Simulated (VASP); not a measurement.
Calculation: PBEsol GGA, VASP's PBE PAW potentials (set 64) (plane waves; VASP 6.6.1).

VASP ran on this input.

File POSCAR:
```
Bi
1
    3.5838161281    -2.0682998697    -0.0676198497
    3.5838161281     2.0682998697    -0.0676198497
    2.4542897082    -0.0000000000     3.3320622519
Bi
2
Direct
  0.2499635996   0.2499635996   0.2499636002
  0.7500364004   0.7500364004   0.7500363998
```

KPOINTS:
```
Automatic mesh
0
Gamma
11 11 11
0 0 0
```

INCAR:
```
SYSTEM  =  Bi
PREC  =  Accurate; ENCUT  =  500; LREAL  =  F
LASPH  =  T
EDIFF  =  1E-6; NELM  =  100; ALGO  =  Normal
LMAXMIX  =  4
ISMEAR  =  1; SIGMA  =  0.1
GGA  =  PS
IBRION  =  2; NSW  =  40; ISIF  =  3
EDIFFG  =  -0.02; PSTRESS  =  300
LWAVE  =  F; LCHARG  =  F
```

POTCAR, in this order: Bi_d (PBE.64 set). Program: vasp_std.

Output

OUTCAR:
```
 ion  position               nearest neighbor table
   1  0.250  0.250  0.250-   2 2.93   2 2.93   2 2.93   2 2.93   2 2.93   2 2.93
   2  0.750  0.750  0.750-   1 2.93   1 2.93   1 2.93   1 2.93   1 2.93   1 2.93
  LATTYP: Found a trigonal (rhomboedric) cell.
 ALAT       =     4.1383782856
 COS(alpha) =     0.5004275079
 Subroutine PRICEL returns:
 Original cell was already a primitive cell.
 Subroutine GETGRP returns: Found 12 space group operations
The static configuration has the point symmetry D_3d.
The dynamic configuration has the point symmetry D_3d.
 Subroutine INISYM returns: Found 12 space group operations
 Subroutine IBZKPT returns following result:
 Found    146 irreducible k-points:

 Following reciprocal coordinates:
            Coordinates               Weight
  0.000000  0.000000  0.000000      1.000000
  0.090909 -0.000000  0.000000      6.000000
  0.181818 -0.000000  0.000000      6.000000
  0.272727 -0.000000 -0.000000      6.000000
  0.363636 -0.000000  0.000000      6.000000
  0.454545 -0.000000 -0.000000      6.000000
  0.090909  0.090909  0.000000      6.000000
  0.181818  0.090909 -0.000000     12.000000
...
```

File OSZICAR:
```
       N       E                     dE             d eps       ncg     rms          rms(c)
DAV:   1     0.298444790279E+03    0.29844E+03   -0.16659E+04  5551   0.209E+03
DAV:   2     0.159333492021E+02   -0.28251E+03   -0.27816E+03  5569   0.480E+02
DAV:   3    -0.659432578011E+01   -0.22528E+02   -0.22192E+02  6432   0.156E+02
DAV:   4    -0.735299324343E+01   -0.75867E+00   -0.75349E+00  6504   0.298E+01
DAV:   5    -0.738895165760E+01   -0.35958E-01   -0.35955E-01  7600   0.587E+00    0.150E+00
DAV:   6    -0.735845994695E+01    0.30492E-01   -0.23707E-02  7417   0.193E+00    0.830E-01
DAV:   7    -0.734254945053E+01    0.15910E-01   -0.14001E-02  7188   0.162E+00    0.110E-01
DAV:   8    -0.734234294717E+01    0.20650E-03   -0.85611E-04  6488   0.375E-01    0.246E-02
DAV:   9    -0.734234686431E+01   -0.39171E-05   -0.31615E-05  7814   0.479E-02    0.462E-03
DAV:  10    -0.734234433817E+01    0.25261E-05   -0.42004E-06  5967   0.300E-02    0.142E-03
DAV:  11    -0.734234440852E+01   -0.70356E-07   -0.13372E-07  3227   0.362E-03
   1 F= 0.20355883E+01 E0= 0.20355987E+01  d E =0.203559E+01
       N       E                     dE             d eps       ncg     rms          rms(c)
DAV:   1    -0.737384420576E+01   -0.31500E-01   -0.90706E-02  6145   0.534E+00    0.301E-01
DAV:   2    -0.737110103973E+01    0.27432E-02   -0.50796E-03  6323   0.130E+00    0.124E-01
DAV:   3    -0.737057281928E+01    0.52822E-03   -0.22860E-03  7469   0.800E-01    0.133E-02
DAV:   4    -0.737057255181E+01    0.26747E-06   -0.62174E-05  5749   0.873E-02    0.615E-03
DAV:   5    -0.737057117846E+01    0.13734E-05   -0.17882E-05  6912   0.434E-02    0.447E-03
DAV:   6    -0.737057060321E+01    0.57525E-06   -0.69642E-07  3137   0.131E-02
   2 F= 0.20357108E+01 E0= 0.20357128E+01  d E =0.122530E-03
       N       E                     dE             d eps       ncg     rms          rms(c)
DAV:   1    -0.735161703122E+01    0.18954E-01   -0.48831E-02  6145   0.389E+00    0.222E-01
DAV:   2    -0.735011852691E+01    0.14985E-02   -0.27596E-03  6294   0.958E-01    0.909E-02
DAV:   3    -0.734983663266E+01    0.28189E-03   -0.12307E-03  7466   0.588E-01    0.972E-03
DAV:   4    -0.734984069789E+01   -0.40652E-05   -0.33145E-05  5692   0.635E-02    0.453E-03
DAV:   5    -0.734984556939E+01   -0.48715E-05   -0.95532E-06  6676   0.314E-02    0.326E-03
DAV:   6    -0.734984533912E+01    0.23027E-06   -0.38244E-07  2951   0.966E-03
   3 F= 0.20355723E+01 E0= 0.20355808E+01  d E =-.160346E-04
```

OUTCAR:
```
------------------------ aborting loop because EDIFF is reached ----------------------------------------
  FORCE on cell =-STRESS in cart. coord.  units (eV):
  Direction    XX          YY          ZZ          XY          YZ          ZX
  --------------------------------------------------------------------------------------
  Total        9.3925716      9.3878738      9.3884405      0.0000000     -0.0000000      0.0015303
  in kB      300.2286743    300.0785094    300.0966261      0.0000000     -0.0000000      0.0489157
  external PRESSURE =       0.1346033 kB  Pullay stress =     300.0000000 kB
  volume of cell :       50.12
      direct lattice vectors                 reciprocal lattice vectors
     3.584823198 -2.068831239 -0.067609181     0.137565840 -0.241682352 -0.101329218
     3.584823198  2.068831239 -0.067609181     0.137565840  0.241682352 -0.101329218
     2.455005998  0.000000000  3.332947470     0.005581074  0.000000000  0.295923785
 POSITION                                       TOTAL-FORCE (eV/Angst)
 -----------------------------------------------------------------------------------
      2.40584      0.00000      0.79933         0.003050      0.000000      0.001013
      7.21881      0.00000      2.39840        -0.003050      0.000000     -0.001013
 -----------------------------------------------------------------------------------
    total drift:                                0.000000      0.000000     -0.000000
  FREE ENERGIE OF THE ION-ELECTRON SYSTEM (eV)
  ---------------------------------------------------
  free  energy   TOTEN  =        -7.3498453391 eV

  energy  without entropy=       -7.3498197940  energy(sigma->0) =       -7.34983682
  enthalpy is  TOTEN    =         2.0355722819 eV   P V=        9.3854176210

 reached required accuracy - stopping structural energy minimisation
```
(Selected blocks of OUTCAR.)

### CONTCAR
```
Bi
   1.00000000000000
     3.5848231982385252   -2.0688312390910726   -0.0676091805198654
     3.5848231982385252    2.0688312390910726   -0.0676091805198654
     2.4550059978896877    0.0000000000000000    3.3329474696837686
  Bi
     2
Direct
     0.2499666633828279    0.2499666633828279    0.2499666639750130
     0.7500333366171721    0.7500333366171721    0.7500333360249870
```

The cell is bismuth, set up in the A7 structure and relaxed under an external pressure of 30 GPa without spin–orbit coupling. Here the A7 distortion is all but gone: the angle is close to 60°, the atoms sit at 0.25 and 0.75, and each has six equal neighbours, which is simple cubic. Real bismuth is body-centred cubic at this pressure, so this is a hypothetical phase. Symmetry was kept, so distortions that lower it aren't found.
